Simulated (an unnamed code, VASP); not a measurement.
# P2WSeS (blue phosphorene under 2H-WSSe, AC): VASP beside the unnamed code, part 2 of 2

One calculation is typed for both programs; each brings its own data sets. How far apart do they land? Of the first pair: The structure shown is the start of the unnamed-code relaxation below; VASP solves that cell, so the two are compared at the walk's first step.

VASP 6.6.1 and the unnamed code.

So far: Set-up; the unnamed code: relaxation, PBEsol with D3(BJ).

## (3) VASP: single point, PBEsol with D3(BJ), start cell, pair 1

Level of this step: PBEsol with D3(BJ), no spin polarisation; plane waves and PAW (P, Se, W, S) (VASP).

The same cell, functional, mesh and smearing now go to VASP, with its own data sets.

Lines of VASP's logs that name or quote its potential files are left out.

INCAR reads:

```
SYSTEM = P2WSeS
PREC = Accurate
ENCUT = 520
EDIFF = 1E-06
NELM = 120
ISMEAR = -1
SIGMA = 0.05
LREAL = .FALSE.
ALGO = Normal
GGA = PS
IVDW = 12
NBANDS = 20
LASPH = .TRUE.
LORBIT = 11
LWAVE = .FALSE.
LCHARG = .FALSE.
ISIF = 2
LDIPOL = .TRUE.
IDIPOL = 3
DIPOL = 0.5 0.5 0.5
LVHAR = .TRUE.
GGA_COMPAT = .FALSE.
EFERMI = MIDGAP
NELMDL = -8
KPAR = 2
```

POSCAR reads:

```
P2WSeS
1.0
    3.2650000000      0.0000000000      0.0000000000
   -1.6325000000      2.8275730000      0.0000000000
    0.0000000000      0.0000000000     46.9948130000
P Se W S
2 1 1 1
Direct
    0.6666666077      0.3333332154      0.4149394104
    0.3333333923      0.6666667846      0.4413253012
    0.0000000000      0.0000000000      0.5083539752
    0.6666666077      0.3333332154      0.5490120793
    0.0000000000      0.0000000000      0.5850605896
```

KPOINTS reads:

```
Automatic mesh
0
Gamma
12 12 1
0 0 0
```

The projector-augmented-wave data sets are P, Se, W and S (PBE family, release 64).

On the command line:

```
$ mpirun -np 2 vasp_std
```

Numbers of over 12 decimals in the logs are rounded to 6 here.

The program printed:

```text
[banner, memory and clock lines left out]
running    2 mpi-ranks, on    1 nodes
 distrk:  each k-point on    1 cores,    2 groups
 distr:  one band on    1 cores,    1 groups

 POSCAR found type information on POSCAR P SeW S
 POSCAR found :  4 types and       5 ions
|                                                                             |
|               ----> ADVICE to this user running VASP <----                  |
|                                                                             |
|     You enforced a specific xc type in the INCAR file but a different       |
|     [... a line on the potential file left out ...]
|     I HOPE YOU KNOW WHAT YOU ARE DOING!                                     |
|                                                                             |

 LDA part: xc-table for (Slater+PW92), standard interpolation
 POSCAR, INCAR and KPOINTS ok, starting setup
 FFT: planning ... GRIDC
 FFT: planning ... GRID_SOFT
 FFT: planning ... GRID
 WAVECAR not read
 entering main loop
       N       E                     dE             d eps       ncg     rms          rms(c)
DAV:   1     0.213233607201E+03    0.21323E+03   -0.87309E+03   768   0.983E+02
DAV:   2    -0.480796028679E+01   -0.21804E+03   -0.20550E+03  1208   0.176E+02
DAV:   3    -0.356625871181E+02   -0.30855E+02   -0.30629E+02   940   0.811E+01
DAV:   4    -0.365910929654E+02   -0.92851E+00   -0.92149E+00  1120   0.169E+01
DAV:   5    -0.366123766685E+02   -0.21284E-01   -0.21205E-01  1144   0.246E+00
DAV:   6    -0.366129446994E+02   -0.56803E-03   -0.56774E-03  1176   0.389E-01
DAV:   7    -0.366129605185E+02   -0.15819E-04   -0.15814E-04  1164   0.559E-02
DAV:   8    -0.366129613305E+02   -0.81199E-06   -0.81198E-06  1108   0.976E-03    0.208E+01
DAV:   9    -0.354386185945E+02    0.11743E+01   -0.58584E+00  1124   0.127E+01    0.889E+00
DAV:  10    -0.353997874296E+02    0.38831E-01   -0.58386E+00  1096   0.136E+01    0.642E+00
DAV:  11    -0.350109949844E+02    0.38879E+00   -0.15132E+00  1096   0.795E+00    0.874E-01
DAV:  12    -0.349916978822E+02    0.19297E-01   -0.28576E-01  1000   0.398E+00    0.602E-01
DAV:  13    -0.349897564708E+02    0.19414E-02   -0.45218E-02   920   0.133E+00    0.245E-01
DAV:  14    -0.349891182869E+02    0.63818E-03   -0.63950E-03  1056   0.436E-01    0.160E-01
[...]
DAV:  22    -0.349890008874E+02   -0.31418E-04   -0.21195E-06   856   0.571E-03    0.283E-03
DAV:  23    -0.349890168405E+02   -0.15953E-04   -0.74701E-07   708   0.489E-03    0.123E-03
DAV:  24    -0.349890272429E+02   -0.10402E-04   -0.48192E-07   688   0.250E-03    0.903E-04
DAV:  25    -0.349890372295E+02   -0.99866E-05   -0.24872E-07   668   0.165E-03    0.698E-04
DAV:  26    -0.349890391296E+02   -0.19002E-05   -0.39682E-08   516   0.840E-04    0.397E-04
DAV:  27    -0.349890419757E+02   -0.28461E-05   -0.42987E-08   488   0.742E-04    0.219E-04
DAV:  28    -0.349890435729E+02   -0.15972E-05   -0.31333E-08   464   0.500E-04    0.149E-04
DAV:  29    -0.349890441356E+02   -0.56275E-06   -0.97412E-09   404   0.319E-04
   1 F= -.36334283E+02 E0= -.36334251E+02  d E =-.625820E-04
```

From OUTCAR (step 3):

```text
ion  position               nearest neighbor table
   1  0.667  0.333  0.415-   2 2.26   2 2.26   2 2.26
   2  0.333  0.667  0.441-   1 2.26   1 2.26   1 2.26
   3  0.000  0.000  0.508-   4 2.68   4 2.68   4 2.68
   4  0.667  0.333  0.549-   5 2.53   5 2.53   5 2.53   3 2.68   3 2.68   3 2.68
   5  0.000  0.000  0.585-   4 2.53   4 2.53   4 2.53

  LATTYP: Found a hexagonal cell.
 ALAT       =     3.2650000000
 C/A-ratio  =    14.3935108729

 Subroutine GETGRP returns: Found  6 space group operations
 (whereof  6 operations were pure point group operations)

The static configuration has the point symmetry C_3v.

 Found     19 irreducible k-points:

   k-points           NKPTS =     19   k-points in BZ     NKDIM =     19   number of bands    NBANDS=     20

   dimension x,y,z NGX =    24 NGY =   24 NGZ =  350
   dimension x,y,z NGXF=    48 NGYF=   48 NGZF=  700

   ENCUT  =  520.0 eV  38.22 Ry    6.18 a.u.   6.07  6.07 87.38*2*pi/ulx,y,z

   NELECT =      28.0000    total number of electrons

 k-points in reciprocal lattice and weights: Automatic mesh
   0.00000000  0.00000000  0.00000000       0.007
   0.08333333 -0.00000000  0.00000000       0.042
   0.16666667  0.00000000  0.00000000       0.042
   0.25000000  0.00000000  0.00000000       0.042
   0.33333333  0.00000000  0.00000000       0.042
   0.41666667 -0.00000000  0.00000000       0.042
   0.50000000  0.00000000  0.00000000       0.021
   0.08333333  0.08333333  0.00000000       0.042
   0.16666667  0.08333333  0.00000000       0.083
[...]
0.33333333  0.25000000  0.00000000       0.083
   0.33333333  0.33333333  0.00000000       0.014

 dipolmoment           0.000000      0.000000      0.034809 electrons x Angstroem

 average (electrostatic) potential at core
       1 -92.0409       2 -92.0522       3 -60.9728       4 -48.6387       5 -94.3247

 E-fermi :  -2.6090

 k-point     1 :       0.0000    0.0000    0.0000
  band No.  band energies     occupation
    ...
     10      -4.1866      2.00000
     11      -4.0959      2.00000
     12      -3.5678      2.00000
     13      -3.5678      2.00000
     14      -3.3451      2.00000
     15      -0.3699      0.00000
     16      -0.3699      0.00000
     17      -0.2468      0.00000
     18      -0.2468      0.00000
     19      -0.0977      0.00000
    ...

 k-point     2 :       0.0833   -0.0000    0.0000
  band No.  band energies     occupation
    ...
     10      -4.4436      2.00000
     11      -4.1720      2.00000
     12      -3.7002      2.00000
     13      -3.6658      2.00000
     14      -3.3626      2.00000
     15      -0.7027      0.00000
     16      -0.5016      0.00000
     17      -0.4445      0.00000
     18      -0.3773      0.00000
     19      -0.0754      0.00000
    ...

 k-point     3 :       0.1667    0.0000    0.0000
  band No.  band energies     occupation
    ...
     10      -4.6822      2.00000
     11      -4.5314      2.00000
     12      -3.9041      2.00000
     13      -3.8589      2.00000
     14      -3.5015      2.00000
     15      -1.2664      0.00000
     16      -1.1476      0.00000
     17      -0.6484      0.00000
     18      -0.4763      0.00000
     19       0.2188      0.00000
    ...

 Edisp (eV)   -1.34524

  Total      -6.65794    -6.65794   -11.40163     0.00000     0.00000     0.00000
  in kB     -24.58689   -24.58689   -42.10469     0.00000     0.00000     0.00000
  external pressure =      -30.43 kB  Pullay stress =        0.00 kB

  energy-cutoff  :      520.00
  volume of cell :      433.86
      direct lattice vectors                 reciprocal lattice vectors
     3.265000000  0.000000000  0.000000000     0.306278714  0.176830094  0.000000000
    -1.632500000  2.827573000  0.000000000     0.000000000  0.353660188  0.000000000
     0.000000000  0.000000000 46.994813000     0.000000000  0.000000000  0.021278944

 POSITION                                       TOTAL-FORCE (eV/Angst)
 -----------------------------------------------------------------------------------
      1.63250      0.94252     19.50000        -0.000000      0.000000      0.145200
      0.00000      1.88505     20.74000         0.000000     -0.000000     -0.052258
      0.00000      0.00000     23.89000        -0.000000     -0.000000      3.013488
      1.63250      0.94252     25.80072        -0.000000     -0.000000     -0.172672
      0.00000      0.00000     27.49481        -0.000000     -0.000000     -2.933757
 -----------------------------------------------------------------------------------
    total drift:                                0.000000      0.000005      0.000001

  FREE ENERGIE OF THE ION-ELECTRON SYSTEM (eV)
  ---------------------------------------------------
  free  energy   TOTEN  =       -36.3342825366 eV

  energy  without entropy=      -36.3342199546  energy(sigma->0) =      -36.33425125

 vacuum level on the upper side and lower side of the slab         2.766         2.084

 total charge
# of ion       s       p       d       tot
------------------------------------------
    1        1.092   1.351   0.000   2.443
    2        1.095   1.347   0.000   2.442
    3        1.485   2.245   0.049   3.780
    4        0.487   0.531   3.952   4.970
    5        1.356   2.257   0.000   3.614
--------------------------------------------------
tot          5.516   7.732   4.002  17.249

[... 3 further parts left out ...]
```

This run has no spin polarisation, so a moment on W, if there is one, isn't seen. The data set W keeps the semicore shell frozen, which is cheaper and a little less accurate.

## (4) Side by side

Known differences besides the potentials themselves: the unnamed code cuts the interaction across the vacuum, VASP repeats the sheet with a dipole correction (LDIPOL); the data sets hold 46 valence electrons in the unnamed code (on its default PAW (the set named soft_2) files) and 28 in VASP; the cutoff is 420 eV in the unnamed code and 520 eV in VASP; the unnamed code makes its cores anew for this functional, VASP keeps those of its PBE data sets. Total energies have different zeros and are not compared.

Forces (eV/Å; atoms numbered as in POSCAR):

| atom | unnamed code x, y, z | VASP x, y, z |
| --- | --- | --- |
| P1 | 0.000, 0.000, 0.088 | 0.000, 0.000, 0.145 |
| P2 | 0.000, 0.000, 0.006 | 0.000, 0.000, -0.052 |
| Se3 | 0.000, 0.000, 2.959 | 0.000, 0.000, 3.013 |
| W4 | 0.000, 0.000, -0.194 | 0.000, 0.000, -0.173 |
| S5 | 0.000, 0.000, -2.859 | 0.000, 0.000, -2.934 |

The forces differ by 32 meV/Å r.m.s., which is 3.0 % of the r.m.s. force of 1.088 eV/Å (both taken over all components). Where the cell holds vacuum, a pressure given here is an average over it and none of the material.

## (5) the unnamed code: relaxation, PBEsol with D3(BJ)

This run makes the geometry at which the two programs are then compared.

The structure compared here is the end of the unnamed-code relaxation.

This is the run of step 2 again, met here at its other cell.

## (6) VASP: single point, PBEsol with D3(BJ), relaxed cell, pair 2

The same cell, functional, mesh and smearing now go to VASP, with its own data sets.

INCAR is that of step 3.

POSCAR reads:

```
P2WSeS
1.0
    3.1963523396      0.0000000000      0.0000000000
   -1.5981761698      2.7681223256      0.0000000000
    0.0000000000      0.0000000000     46.9948128072
P Se W S
2 1 1 1
Direct
    0.6666666667      0.3333333333      0.4188981170
    0.3333333333      0.6666666667      0.4455182503
    0.0000000000      0.0000000000      0.5096805218
    0.6666666667      0.3333333333      0.5459644433
    0.0000000000      0.0000000000      0.5786300279
```

KPOINTS is that of step 3.

On the command line:

```
$ mpirun -np 2 vasp_std
```

The program printed:

```text
[banner, memory and clock lines left out]
running    2 mpi-ranks, on    1 nodes
[...]
[... a notice as in an earlier step ...]

 LDA part: xc-table for (Slater+PW92), standard interpolation
 POSCAR, INCAR and KPOINTS ok, starting setup
[...]
entering main loop
       N       E                     dE             d eps       ncg     rms          rms(c)
DAV:   1     0.222157657637E+03    0.22216E+03   -0.88692E+03   768   0.986E+02
DAV:   2    -0.506365656913E+01   -0.22722E+03   -0.21421E+03  1192   0.184E+02
DAV:   3    -0.359620587117E+02   -0.30898E+02   -0.30672E+02   924   0.827E+01
DAV:   4    -0.369300514676E+02   -0.96799E+00   -0.96271E+00  1136   0.176E+01
[...]
DAV:  25    -0.356447108829E+02   -0.27547E-05   -0.68790E-08   564   0.649E-04    0.245E-04
DAV:  26    -0.356447130412E+02   -0.21583E-05   -0.60974E-08   532   0.604E-04    0.187E-04
DAV:  27    -0.356447132994E+02   -0.25815E-06   -0.38590E-09   416   0.296E-04
   1 F= -.37110789E+02 E0= -.37110785E+02  d E =-.849673E-05
```

OUTCAR, selected parts (step 6):

```text
 Edisp (eV)   -1.46608

  Total      -0.13139    -0.13139    -0.14041     0.00000     0.00000    -0.00000
  in kB      -0.50626    -0.50626    -0.54104     0.00000     0.00000    -0.00000
  external pressure =       -0.52 kB  Pullay stress =        0.00 kB

 POSITION                                       TOTAL-FORCE (eV/Angst)
 -----------------------------------------------------------------------------------
      1.59818      0.92271     19.68604         0.000000     -0.000000      0.064004
     -0.00000      1.84541     20.93705        -0.000000     -0.000000     -0.066660
      0.00000      0.00000     23.95234        -0.000000      0.000000      0.009555
      1.59818      0.92271     25.65750        -0.000000     -0.000000      0.013734
      0.00000      0.00000     27.19261         0.000000     -0.000000     -0.020634
 -----------------------------------------------------------------------------------
    total drift:                                0.000000     -0.000000      0.000018

  FREE ENERGIE OF THE ION-ELECTRON SYSTEM (eV)
  ---------------------------------------------------
  free  energy   TOTEN  =       -37.1107891010 eV

  energy  without entropy=      -37.1107806043  energy(sigma->0) =      -37.11078485

[... 1 part as in an earlier step ...]

[... 2 further parts left out ...]
[key lines of the parts left out:]
E-fermi :  -2.4844
```

## (7) Differences

What differs besides the data sets and the points named for the pairs above, as far as they apply: the data sets hold 46 valence electrons in the unnamed code (on its default PAW (the set named soft_2) files) and 28 in VASP. Total energies have different zeros and are not compared.

Compared:

| quantity | unnamed code | VASP | difference |
| --- | --- | --- | --- |
| gap on the k mesh (eV) | 0.878 | 0.919 | -0.041 |

Forces (eV/Å; atoms numbered as in POSCAR):

| atom | unnamed code x, y, z | VASP x, y, z |
| --- | --- | --- |
| P1 | 0.000, 0.000, 0.001 | 0.000, 0.000, 0.064 |
| P2 | 0.000, 0.000, -0.001 | 0.000, 0.000, -0.067 |
| Se3 | 0.000, 0.000, -0.001 | 0.000, 0.000, 0.010 |
| W4 | 0.000, 0.000, 0.001 | 0.000, 0.000, 0.014 |
| S5 | 0.000, 0.000, 0.000 | 0.000, 0.000, -0.021 |

The forces differ by 25 meV/Å r.m.s., where the r.m.s. force is 0.000 eV/Å in the unnamed code and 0.025 eV/Å in VASP: the atoms lie near their places of rest in the unnamed code, so a percentage would say little (all taken over all components). A gap on the mesh is an upper bound, since the band edges may lie between its points; neither run holds spin-orbit coupling, which can move the band edges of a compound of W. Where the cell holds vacuum, a pressure given here is an average over it and none of the material.

## (8) What came out

- r.m.s. force difference (single point, PBEsol with D3(BJ), start cell, pair 1): 3.0 % of the r.m.s. force
- r.m.s. force difference (single point, PBEsol with D3(BJ), relaxed cell, pair 2): 25 meV/Å
- difference in gap on the k mesh (single point, PBEsol with D3(BJ), relaxed cell, pair 2): -0.041 eV

In words: The r.m.s. force difference is 25 meV/Å (single point, PBEsol with D3(BJ), relaxed cell, pair 2), beyond the 12 meV/Å picked in this series as the mark of a large difference. The data sets hold unlike numbers of valence electrons (46 in the unnamed code and 28 in VASP), so part of the differences may come from the potentials. What causes the difference of the single point, PBEsol with D3(BJ), relaxed cell, pair 2 pair stays open here. How closely two codes agree says nothing of how well the functional describes the real material.

[Lines on the potential files, build, host, timing and source positions are cut from VASP's logs without a mark.]

[Logs are printed without paths, hosts, clocks, repeated set-up lines and the standing remarks that a program may print on its own settings, such as how far it seeks lower states.]

[Hosts, paths, dates, database ids (printed as entryN), source tags and the programs' standing remarks are cut or masked in the printed files.]

[VASP runs that did not converge can be left out without a line of their own.]
